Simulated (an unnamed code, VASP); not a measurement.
# Cross-check of W2N between VASP and the unnamed code, part 2 of 2

Wanted: the spread between two codes on one cell, functional and k mesh. The cell is taken from a series of runs on this material, whose earlier steps may have relaxed, scaled, displaced or heated it; both programs get it as it stands.

VASP 6.6.1 and the unnamed code.

So far: Starting point; VASP: zone-centre phonons, PBE.

**3. The unnamed code: zone-centre phonons, PBE**

Level of this step: the unnamed code beside VASP: Kohn-Sham DFT, plane waves, PBE (unnamed code).

The unnamed code runs on its PAW soft_1 files.

The same cell, functional, mesh and smearing now go to the unnamed code, which takes its cutoff from its data sets.

Input file input.yaml:

```yaml
crystal:
  lattice:
    - [2.8074703605, 0.0, 0.0]
    - [-1.4037351803, 2.4313406526, 0.0]
    - [0.0, 0.0, 29.6237063742]
  atoms:
    - { symbol: "N", position: [0.0, 0.0, 0.3375674831] }
    - { symbol: W, position: [0.3333333333, 0.6666666667, 0.385949036] }
    - { symbol: W, position: [0.6666666667, 0.3333333333, 0.2891859302] }
  periodic: [true, true, false]
kpoints:
  mp_grid: { grid: [18, 18, 1] }
hamiltonian:
  xc: pbe
  pseudopotentials: { kind: paw, paw: { folder: soft_1 } }
scf:
  occupations: { method: methfessel_paxton, width: 0.2 }
output:
  eigenvalues: true
phonons:
  method: dfpt
```

Run with:

```bash
$ dft run input.yaml --threads 4 --pin off --max-ram 16384MiB --backend cpu --events-out ev --progress --plain --runs-dir out
```

Numbers of over 12 decimals in the logs are rounded to 6 here.

The program printed:

```text
Warning: crystal.symmetry: narrowed to the stabiliser of the run's FFT grids — unitary ops 12 → 6. A phonons.method: dfpt run fills in the rows of the dynamical matrix that it does not solve by its symmetry operations, which is exact only for operations that map its FFT grids onto themselves: filled in by any other, the frequencies could depend on the order in which like atoms are typed, or, by more than the grids' own error, on where the crystal sits among the grids' points. Excluded: 6 operations. The run can therefore solve more perturbations, solve them on more k-points, or both, and cost more. [rest of the remark cut]
Engine: dft, aarch64-unknown-linux-gnu
Pseudopotentials: kind: paw
Pseudopotential: N, paw, valence charge 5, recommended cutoff 420 eV (normal), soft_1/N.paw
Pseudopotential: W, paw, valence charge 14, recommended cutoff 420 eV (normal), soft_1/W.paw
Functional definition: PBE
  parameter kappa = 0.804
  parameter beta = 0.066725
  exchange = pbe_x(kappa = kappa, mu = beta*pi^2/3)
  correlation = pbe_c(beta = beta)
Crystal: 3 atoms, lattice volume = 202.209 Å³
Basis set: ecut = 420 eV, 3975 PW (Γ), exchange–correlation on 40×40×400 points (8 copies of the dense FFT grid, shifted against one another)
Bands: 21, of which v1, the nominal top of the filled ones, is band 17 counted from 1 (16 counted from 0)
Symmetry: 12 space group operations
k-points: 91 of 324 (irreducible under 2 space group operations, time reversal used)
Non-local potential: N, projectors of the file, l = 0: 2, l = 1: 2, l = 2: 1
Non-local potential: W, projectors of the file, l = 0: 3, l = 1: 2, l = 2: 2, l = 3: 1
PAW form: soft (Blöchl's): semilocal exchange-correlation on the pseudo side does not see the compensation charge
PAW one-centre angular grid: N, 110 points (default); XC on 64 Gauss nodes
PAW one-centre angular grid: W, 590 points (default); XC on 64 Gauss nodes
Initial density: superposition of atomic densities (neutral atoms: chi_scale 0, normalization atom)
Initial wavefunctions: pseudopotential atomic-orbital guess
Functional: x = pbe(κ = 0.804, μ = 0.219515), c = pbe(β = 0.066725)
SCF iter   1: F=—  HF=-21154.824365 eV  |F-HF|=—  |Δ(HF+E_count)|=         —  Δρ=5.41e-2  dr2=7.95e0  ethr=3.10e-3  ⟨swp⟩=11.8  Hψ=15709  notcnv=0
preconditioner: auto → LDOS  [metal: Δε(μ)=0.031 eV  Ē_g=8.236 eV  σ=0.200 eV  W_gap=0.13  n_scr=18 (ndim 8)  ℏωp=10.8 eV  f_vac=0.738  D(μ)=1.88/eV (n_scr^D=12)  β→1.0]
SCF iter   2: F=—  HF=-21153.238305 eV  |F-HF|=—  |Δ(HF+E_count)|=    1.59e0  S|Δr|=    0.00e0  Δρ=2.81e-2  dr2=1.32e0  ethr=3.10e-3  ⟨swp⟩=4.3  Hψ=6406  notcnv=0  defer=17
SCF iter   3: F=—  HF=-21152.949155 eV  |F-HF|=—  |Δ(HF+E_count)|=   2.89e-1  S|Δr|=    0.00e0  Δρ=4.10e-3  dr2=3.61e-2  ethr=3.10e-3  ⟨swp⟩=3.1  Hψ=4808  notcnv=0
SCF iter   4: F=—  HF=-21152.953398 eV  |F-HF|=—  |Δ(HF+E_count)|=   4.24e-3  S|Δr|=    0.00e0  Δρ=1.63e-3  dr2=8.23e-3  ethr=1.09e-4  ⟨swp⟩=3.5  Hψ=4362  notcnv=0
SCF iter   5: F=—  HF=-21152.951352 eV  |F-HF|=—  |Δ(HF+E_count)|=   2.05e-3  S|Δr|=    0.00e0  Δρ=5.10e-4  dr2=2.98e-4  ethr=2.49e-5  ⟨swp⟩=4.0  Hψ=4615  notcnv=0
SCF iter   6: F=—  HF=-21152.951503 eV  |F-HF|=—  |Δ(HF+E_count)|=   1.51e-4  S|Δr|=    0.00e0  Δρ=2.24e-4  dr2=9.92e-5  ethr=9.03e-7  ⟨swp⟩=3.5  Hψ=4572  notcnv=0
SCF iter   7: F=—  HF=-21152.951484 eV  |F-HF|=—  |Δ(HF+E_count)|=   1.83e-5  S|Δr|=    0.00e0  Δρ=7.90e-5  dr2=1.08e-5  ethr=3.01e-7  ⟨swp⟩=4.0  Hψ=4218  notcnv=0
SCF iter   8: F=—  HF=-21152.951484 eV  |F-HF|=—  |Δ(HF+E_count)|=   4.13e-7  S|Δr|=    0.00e0  Δρ=1.22e-5  dr2=7.75e-7  ethr=3.26e-8  ⟨swp⟩=3.4  Hψ=4091  notcnv=0
SCF iter   9: F=—  HF=-21152.951461 eV  |F-HF|=—  |Δ(HF+E_count)|=   2.32e-5  S|Δr|=    0.00e0  Δρ=4.96e-6  dr2=3.35e-8  ethr=2.35e-9  ⟨swp⟩=4.5  Hψ=4881  notcnv=0
SCF iter  10: F=—  HF=-21152.951461 eV  |F-HF|=—  |Δ(HF+E_count)|=   1.02e-8  S|Δr|=    0.00e0  Δρ=9.44e-7  dr2=1.50e-9  ethr=1.01e-10  ⟨swp⟩=4.1  Hψ=4664  notcnv=0
SCF iter  11: F=—  HF=-21152.951461 eV  |F-HF|=—  |Δ(HF+E_count)|=   4.63e-9  S|Δr|=    0.00e0  Δρ=1.32e-7  dr2=3.13e-11  ethr=4.55e-12  ⟨swp⟩=4.2  Hψ=5449  notcnv=0
SCF iter  12: F=-21152.951461 eV  HF=-21152.951461 eV  |F-HF|=1.46e-11  |Δ(HF+E_count)|=  3.97e-10  S|Δr|=    0.00e0  Δρ=4.46e-8  dr2=3.09e-12  ethr=1.00e-12  ⟨swp⟩=15.8  Hψ=16435  notcnv=0
SCF 1 converged in 12 iterations: F = -21152.951461 eV  dr2 = 3.09e-12
  greatest PAW one-centre occupation: 0.999 electrons in one spin orbital (limit 2), on the W atom at site 2 (counted from 0), in its partial waves of l = 0
DFPT response loops at Γ: preconditioner auto → none (partly filled bands, converged f_vac=0.741); β = 0.50; Broyden in place of MSR1
SCF converged after 12 iterations
Stability not checked: this state was not tested for a lower state beside it, because cold or Methfessel-Paxton smearing, or corrected tetrahedra, fill the levels in a way that the test cannot read (fill_not_monotonic; see scf.lower_state_search)
Free energy (F): -21152.951461 eV
Harris-Foulkes:  -21152.951461 eV  (|F-HF|=1.46e-11)
Internal energy: -21152.953202 eV  (E = F + TS)
E sigma→0 (E₀):  -21152.951896 eV
Entropy (-TS):   0.001741 eV (0.580 meV/atom)
Fermi energy:    -5.257991 eV
Step filling:    the computed levels leave a gap of 0.0000 eV = 0.0 smearing widths at the electron count; against every level under it full and every level over it empty, smearing changes F+E_penalty+E_count by -0.518 meV and its σ→0 estimate by -0.953 meV
--- Per-component energies (eV) ---
  E_band       = -1032.764817
  E_kinetic    = 968.335849
  E_local      = -84926.980740  (includes V_loc(G=0)·N_el)
  E_nonlocal   = -15.276280
  E_hartree    = 41909.372766
  E_xc         = -591.324883
  E_vxc        = -533.433503  (∫ρ·V_xc dr)
  E_paw        = -17283.209391  (= ΣΔE_a)
  E_vpaw       = -344.156816  (= ΣTr[D̂ρ^β])
  E_aug_tail   = 0.001107  (compensation charges beyond the density's cutoff)
  E_ewald      = 38786.128370
  E_smearing   = 0.001741  (= −TS)
  E_closure    = 0.000000  (closes the sum)
  Σ components = -21152.951461   (vs F -21152.951461, Δ=0.00e0)
--- Band table (eV; the first three rows and the last of 91) ---
  k-point 0: bands = [... 13 lower, -6.7130, -6.5341, -6.3066, -6.3066, -6.2102, -4.6021, -4.6021, -3.8063]
  k-point 1: bands = [... 13 lower, -6.8758, -6.6149, -6.5313, -6.1912, -5.8896, -4.7589, -4.6503, -3.7101]
  k-point 2: bands = [... 13 lower, -7.4611, -6.7528, -6.4183, -5.8494, -5.6689, -4.9891, -4.6791, -3.5383]
  k-point 90: bands = [... 13 lower, -7.2299, -7.0586, -6.5790, -5.0600, -4.0535, -3.6047, -2.1892, -2.1246]
--- Phonons (Γ-DFPT): 6 representative perturbations + reference, on 91 of 324 k-points (Σ response iterations 34) ---
  ASR residual: 1.130e-4 → 0.000e0 eV/Å²; symmetrization residual: 1.546e-5 eV/Å²
  The last average, over the group as it would stand without the narrowing to the FFT grids, took up to 4.609e-7 eV/Å² of the zone centre's force constants
  ASR residual per site (eV/Å²): 1.13e-4 5.94e-5 5.92e-5
  Γ frequencies (cm⁻¹): 0.00 0.00 0.00 86.94 86.94 137.97 289.15 289.15 586.04
  non-analytic LO–TO correction: not included (Born effective charges unavailable; polar crystals: no LO–TO splitting at Γ)
```

Run time: 94 s. Hardware: 4 threads of Arm Neoverse V1, shared host; peak memory 1.4 GiB.

**4. Comparison**

Known differences besides the potentials themselves: the unnamed code cuts the interaction across the vacuum, VASP repeats the sheet without a dipole correction; the data sets hold 33 valence electrons in the unnamed code (on its PAW soft_1 files) and 17 in VASP; the cutoff is 420 eV in the unnamed code and 600 eV in VASP. Total energies have different zeros and are not compared.

Both answers:

```csv
quantity,unnamed code,VASP,difference
optical mode 1 to 2 (cm⁻¹),86.9,89.3,-2.63 %
optical mode 3 (cm⁻¹),138.0,139.7,-1.21 %
optical mode 4 to 5 (cm⁻¹),289.1,302.1,-4.29 %
optical mode 6 (cm⁻¹),586.0,601.1,-2.50 %
```

Modes are paired by rising frequency, not by their patterns, so a pair may set unlike modes beside each other; they are those without the splitting of longitudinal modes. Where the cell holds vacuum, a pressure given here is an average over it and none of the material.

**5. Results**

```json
{
 "r.m.s. difference of the optical zone-centre modes, each program's sorted by frequency (zone-centre phonons, PBE)": "9.8 cm⁻¹",
 "difference in optical mode 4 to 5 (zone-centre phonons, PBE)": "-4.3 %"
}
```

What this shows: The r.m.s. difference of the optical zone-centre modes, each program's sorted by frequency is 9.8 cm⁻¹ (zone-centre phonons, PBE). The data sets hold unlike numbers of valence electrons (33 in the unnamed code and 17 in VASP), so part of the differences may come from the potentials. Among the rows given in per cent, the largest difference of the zone-centre phonons, PBE pair is in optical mode 4 to 5, -4.3 %. How closely two codes agree says nothing of how well the functional describes the real material.

[Lines on the potential files, build, host, timing and source positions are cut from VASP's logs without a mark.]

[Logs are printed without paths, hosts, clocks, repeated set-up lines and the standing remarks that a program may print on its own settings, such as how far it seeks lower states.]

[Hosts, paths, dates, database ids (printed as entryN), source tags and the programs' standing remarks are cut or masked in the printed files.]

[VASP runs that did not converge can be left out without a line of their own.]
